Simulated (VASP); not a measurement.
# NdAs (Pm-3m) in VASP: relaxation of cell and atoms with PBE

Aim: the relaxation of cell and atoms of NdAs with PBE.

Program: VASP 6.6.1. These are calculated values, not measurements. Logs are shortened: lines on timing, memory, paths and dates and some standing lists are left out, and cuts for length are marked.

### 1 The cell of the first run

It takes space group Pm-3m (No. 221, cubic). Conventional cell: a = 3.788 Å, b = 3.788 Å, c = 3.788 Å, α = 90.00°, β = 90.00°, γ = 90.00°. Nd (site symmetry m-3m) has 8 As at 3.28 Å and 6 Nd at 3.79 Å within 4.3 Å. As (site symmetry m-3m) has 8 Nd at 3.28 Å and 6 As at 3.79 Å within 4.3 Å.

The cell was generated, and may not be a known phase.

### 2 Relaxation of cell and atoms, PBE

The input, INCAR:

```
SYSTEM = NdAs
ALGO = Normal
EDIFF = 1E-7
EDIFFG = -0.04
ENCUT = 600
GGA = PE
GGA_COMPAT = .FALSE.
IBRION = 2
ISIF = 3
ISMEAR = 0
LASPH = .TRUE.
LCHARG = .FALSE.
LMAXMIX = 6
LREAL = .FALSE.
LWAVE = .FALSE.
NELM = 200
NELMIN = 4
NSW = 90
PREC = Accurate
SIGMA = 0.1
```

The input, KPOINTS:

```
k-points
0
G
  4 4 4
  0 0 0
```

The input, POSCAR:

```
NdAs
1.0
    3.7876742600      0.0000000000      0.0000000000
    0.0000000000      3.7876742600      0.0000000000
    0.0000000000      0.0000000000      3.7876742600
Nd As
1 1
Direct
    0.5000000000      0.5000000000      0.5000000000
    0.0000000000      0.0000000000      0.0000000000
```

Potentials or basis: VASP PAW PBE potentials, release 64 (Nd, As).

Command:

```
cat potpaw_PBE.64/Nd/POTCAR potpaw_PBE.64/As/POTCAR > POTCAR
mpirun -np 1 vasp_std > vasp.out
```

OUTCAR:

```text
SYSTEM = NdAs
   EDIFF = 1E-7
   EDIFFG = -0.04
   ENCUT = 600
   GGA = PE
   IBRION = 2
   ISIF = 3
   ISMEAR = 0
   LASPH = .TRUE.
   LREAL = .FALSE.
   NELM = 200
   NELMIN = 4
   NSW = 90
   PREC = Accurate

 ion  position               nearest neighbor table
   1  0.500  0.500  0.500-
   2  0.000  0.000  0.000-

  LATTYP: Found a simple cubic cell.
 ALAT       =     3.7876742600

  Lattice vectors:

 A1 = (   3.7876742600,   0.0000000000,   0.0000000000)
 A2 = (   0.0000000000,   3.7876742600,   0.0000000000)
 A3 = (   0.0000000000,   0.0000000000,   3.7876742600)

Analysis of symmetry for initial positions (statically):
=====================================================================
 Subroutine PRICEL returns:
 Original cell was already a primitive cell.

 Routine SETGRP: Setting up the symmetry group for a
 simple cubic supercell.

 Subroutine GETGRP returns: Found 48 space group operations
 (whereof 48 operations were pure point group operations)
 out of a pool of 48 trial point group operations.

The static configuration has the point symmetry O_h .

Analysis of symmetry for dynamics (positions and initial velocities):
=====================================================================
 Subroutine PRICEL returns:
 Original cell was already a primitive cell.

 Routine SETGRP: Setting up the symmetry group for a
 simple cubic supercell.

 Subroutine GETGRP returns: Found 48 space group operations
 (whereof 48 operations were pure point group operations)
 out of a pool of 48 trial point group operations.

The dynamic configuration has the point symmetry O_h .

 Subroutine INISYM returns: Found 48 space group operations
 (whereof 48 operations are pure point group operations),
 and found     1 'primitive' translations

----------------------------------------------------------------------------------------

                                     Primitive cell

  volume of cell :      54.3398

  direct lattice vectors                    reciprocal lattice vectors
     3.787674260  0.000000000  0.000000000     0.264014256  0.000000000  0.000000000
     0.000000000  3.787674260  0.000000000     0.000000000  0.264014256  0.000000000
     0.000000000  0.000000000  3.787674260     0.000000000  0.000000000  0.264014256

  length of vectors
     3.787674260  3.787674260  3.787674260     0.264014256  0.264014256  0.264014256

  position of ions in fractional coordinates (direct lattice)
     0.500000000  0.500000000  0.500000000
     0.000000000  0.000000000  0.000000000

  ion indices of the primitive-cell ions
   primitive index   ion index
                 1           1
                 2           2

----------------------------------------------------------------------------------------

 KPOINTS: k-points

Automatic generation of k-mesh.
 Grid dimensions read from file:
 generate k-points for:    4    4    4

 Generating k-lattice:

  Cartesian coordinates                     Fractional coordinates (reciprocal lattice)
     0.066003564  0.000000000  0.000000000     0.250000000  0.000000000  0.000000000
     0.000000000  0.066003564  0.000000000     0.000000000  0.250000000  0.000000000
     0.000000000  0.000000000  0.066003564     0.000000000  0.000000000  0.250000000

  Length of vectors
     0.066003564  0.066003564  0.066003564

  Shift w.r.t. Gamma in fractional coordinates (k-lattice)
     0.000000000  0.000000000  0.000000000

 Subroutine IBZKPT returns following result:
 ===========================================

 Found     10 irreducible k-points:

 Following reciprocal coordinates:
            Coordinates               Weight
  0.000000  0.000000  0.000000      1.000000
  0.250000  0.000000  0.000000      6.000000
  0.500000  0.000000  0.000000      3.000000
  0.250000  0.250000  0.000000     12.000000
  0.500000  0.250000  0.000000     12.000000
  0.500000  0.500000  0.000000      3.000000
  0.250000  0.250000  0.250000      8.000000
  0.500000  0.250000  0.250000     12.000000
  0.500000  0.500000  0.250000      6.000000
  0.500000  0.500000  0.500000      1.000000
   k-points           NKPTS =     10   k-points in BZ     NKDIM =     10   number of bands    NBANDS=     13
   number of dos      NEDOS =    301   number of ions     NIONS =      2
   total plane-waves  NPLWV =  27000
   dimension x,y,z NGX =    30 NGY =   30 NGZ =   30
   dimension x,y,z NGXF=    60 NGYF=   60 NGZF=   60
   ions per type =               1   1
   NGX,Y,Z   is equivalent  to a cutoff of  13.17, 13.17, 13.17 a.u.
   NGXF,Y,Z  is equivalent  to a cutoff of  26.33, 26.33, 26.33 a.u.
 SYSTEM =  NdAs
   PREC   = accura    normal or accurate (medium, high low for compatibility)
   ISTART =      0    job   : 0-new  1-cont  2-samecut
   ICHARG =      2    charge: 1-file 2-atom 10-const
   ISPIN  =      1    spin polarized calculation?
   LNONCOLLINEAR =      F non collinear calculations
   LSORBIT =      F    spin-orbit coupling
   LASPH  =      T    aspherical Exc in radial PAW
   ENCUT  =  600.0 eV  44.10 Ry    6.64 a.u.   7.56  7.56  7.56*2*pi/ulx,y,z
   NELM   =    200;   NELMIN=  4; NELMDL= -5     # of ELM steps
   EDIFF  = 0.1E-06   stopping-criterion for ELM
   LREAL  =      F    real-space projection
   EDIFFG = -.4E-01   stopping-criterion for IOM
   NSW    =     90    number of steps for IOM
   IBRION =      2    ionic relax: 0-MD 1-quasi-New 2-CG
   NFREE  =      1    steps in history (QN), initial steepest desc. (CG)
   ISIF   =      3    stress and relaxation
   ISYM   =      2    0-nonsym 1-usesym 2-fastsym
   POTIM  = 0.5000    time-step for ionic-motion
   TEBEG  =    0.0;   TEEND  =   0.0 temperature during run
   PSTRESS=    0.0 pullay stress
   NELECT =      19.0000    total number of electrons
   NUPDOWN=      -1.0000    fix difference up-down
   EMIN   =  10.00;   EMAX   =-10.00  energy-range for DOS
   EFERMI =   0.00;   METHOD = LEGACY
   ISMEAR =     0;   SIGMA  =   0.10  broadening in eV -4-tet -1-fermi 0-gaus
   EFERMI_NEDOS =   21; number of points for ismear=-14 and -15
   IALGO  =     38    algorithm
   IMIX   =      4    mixing-type and parameters
     AMIX     =   0.40;   BMIX     =  1.00
     AMIX_MAG =   1.60;   BMIX_MAG =  1.00
  volume/ion in A,a.u.               =      27.17       183.35
  Fermi-wavevector in a.u.,A,eV,Ry     =   1.153330  2.179477 18.098048  1.330169
  Thomas-Fermi vector in A             =   2.289974
   LORBIT       =      0    0 simple, 1 ext, 2 COOP (PROOUT), +10 PAW based schemes
   GGA     = PE    functional components
   LHFCALC =     F    Hartree Fock is set to
   AEXX    =    0.0000 exact exchange contribution
   IVDW    =     0    specifies the selected vdW correction
   LEPSILON=     F    determine dielectric tensor
   LRPA    =     F    only Hartree local field effects (RPA)
 conjugate gradient relaxation of ions
 non-spin polarized calculation
 Gauss-broadening in eV      SIGMA  =   0.10
  energy-cutoff  :      600.00
  volume of cell :       54.34
 maximum number of plane-waves:      1856
   NGX = 15   NGY = 15   NGZ = 15

--------------------------------------- Ionic step        1  -------------------------------------------

 number of electron      19.0000010 magnetization

 Free energy of the ion-electron system (eV)
  ---------------------------------------------------
  ext. energy  EPLUGINS =         0.00000000
  ---------------------------------------------------
  free energy    TOTEN  =       -11.49219155 eV

  energy without entropy =      -11.34066911  energy(sigma->0) =      -11.41643033

------------------------ aborting loop because EDIFF is reached ----------------------------------------

  FORCE on cell =-STRESS in cart. coord.  units (eV):
  Direction    XX          YY          ZZ          XY          YZ          ZX
  --------------------------------------------------------------------------------------
  -------------------------------------------------------------------------------------
  Total       -2.7909030     -2.7909030     -2.7909030      0.0000000      0.0000000     -0.0000000
  in kB      -82.2881807    -82.2881807    -82.2881807      0.0000000      0.0000000     -0.0000000
  external PRESSURE =     -82.2881807 kB  Pullay stress =       0.0000000 kB

 VOLUME and BASIS-vectors are now :
 -----------------------------------------------------------------------------
  energy-cutoff  :      600.00
  volume of cell :       54.34
      direct lattice vectors                 reciprocal lattice vectors
     3.787674260  0.000000000  0.000000000     0.264014256  0.000000000  0.000000000
     0.000000000  3.787674260  0.000000000     0.000000000  0.264014256  0.000000000
     0.000000000  0.000000000  3.787674260     0.000000000  0.000000000  0.264014256
[... 37 lines left out ...]
 POSITION                                       TOTAL-FORCE (eV/Angst)
 -----------------------------------------------------------------------------------
      1.76634      1.76634      1.76634         0.000000      0.000000      0.000000
      0.00000      0.00000      0.00000        -0.000000      0.000000      0.000000
 -----------------------------------------------------------------------------------
    total drift:                                0.000000      0.000000      0.000000

  FREE ENERGIE OF THE ION-ELECTRON SYSTEM (eV)
  ---------------------------------------------------
  free  energy   TOTEN  =       -11.7398189876 eV

  energy  without entropy=      -11.6133368583  energy(sigma->0) =      -11.67657792

--------------------------------------- Ionic step        3  -------------------------------------------

 number of electron      19.0000003 magnetization

 Free energy of the ion-electron system (eV)
  ---------------------------------------------------
  ext. energy  EPLUGINS =         0.00000000
  ---------------------------------------------------
  free energy    TOTEN  =       -11.75280202 eV

  energy without entropy =      -11.62187196  energy(sigma->0) =      -11.68733699

 E-fermi :   6.3282     XC(G=0): -10.9250

 val. band max:        6.3213535529   @ k =   0.5000   0.2500   0.2500
 cond. band min:       6.3300661885   @ k =   0.5000   0.2500   0.0000
 fundamental gap:      0.0087126356
 Fermi energy:         6.3282390384

 k-point     1 :       0.0000    0.0000    0.0000
  band No.  band energies     occupation
      1     -30.7083      2.00000
      2     -11.6822      2.00000
      3     -11.6822      2.00000
      4     -11.6822      2.00000
      5      -5.2012      2.00000
      6       5.5509      2.00000
      7       5.5509      2.00000
      8       5.7760      2.00000
      9       5.7760      2.00000
     10       5.7760      2.00000
     11       6.3515      0.74233
     12       6.4422      0.10718
     13       6.4422      0.10714

 k-point     2 :       0.2500    0.0000    0.0000
  band No.  band energies     occupation
      1     -30.6758      2.00000
      2     -12.1950      2.00000
      3     -11.6327      2.00000
      4     -11.6327      2.00000
      5      -4.4344      2.00000
      6       3.2846      2.00000
      7       5.6236      2.00000
      8       5.6236      2.00000
      9       5.8820      2.00000
     10       6.2403      1.78649
     11       6.3187      1.10730
[... 150 lines left out ...]
 POSITION                                       TOTAL-FORCE (eV/Angst)
 -----------------------------------------------------------------------------------
      1.78717      1.78717      1.78717         0.000000      0.000000      0.000000
      0.00000      0.00000      0.00000        -0.000000      0.000000      0.000000
 -----------------------------------------------------------------------------------
    total drift:                                0.000000      0.000000      0.000000

  FREE ENERGIE OF THE ION-ELECTRON SYSTEM (eV)
  ---------------------------------------------------
  free  energy   TOTEN  =       -11.7528020169 eV

  energy  without entropy=      -11.6218719575  energy(sigma->0) =      -11.68733699

 reached required accuracy - stopping structural energy minimisation
```

Run time: 2.8 min. Hardware: 1 thread of Intel Xeon 8481C, shared host; peak memory 0.19 GiB.

Results:

- Free energy: -11.7528 eV
- Relaxed volume: 22.83 Å³/atom
- Relaxed cell: a = 3.574 Å, b = 3.574 Å, c = 3.574 Å, α = 90.00°, β = 90.00°, γ = 90.00°
- Space group after relaxing (to 0.1 Å): Pm-3m (No. 221)
- Energy gained by relaxing: 130.3 meV/atom
- Ionic steps: 3
- Pressure after relaxing: 0.0 GPa
- Band gap on the k mesh: zero (an odd number of electrons rules out a gap without spin polarisation)

The path:
| step | energy change (eV) | largest force (eV/Å) | pressure (GPa) | volume (Å³) |
| --- | --- | --- | --- | --- |
| 1 | 0.0000 | 0.0000 | -8.23 | 54.34 |
| 2 | -0.2476 | 0.0000 | 2.70 | 44.09 |
| 3 | -0.2606 | 0.0000 | 0.02 | 45.67 |

Final structure:
```
Nd As
1.0
     3.57434    0.00000    0.00000
     0.00000    3.57434    0.00000
     0.00000    0.00000    3.57434
Nd As
1 1
Direct
  0.50000 0.50000 0.50000
  0.00000 0.00000 0.00000
```

Caveat: the k points lie up to 0.44 Å⁻¹ apart in the final cell, too coarse for converged energies and pressures of a metal; the volume moved by over 15 % at a fixed basis, so the end points are rough; the highest band is partly filled, so the run has too few bands; spin-orbit coupling is left out, which moves the levels of the heavy elements; an odd number of electrons without spin polarisation forces a metal; a magnetic or distorted state may lie lower; semilocal functionals describe open f shells poorly, which spoils levels, moments and volumes. Spin polarisation is off, so any magnetic state and its effect on volume and gap are missing.
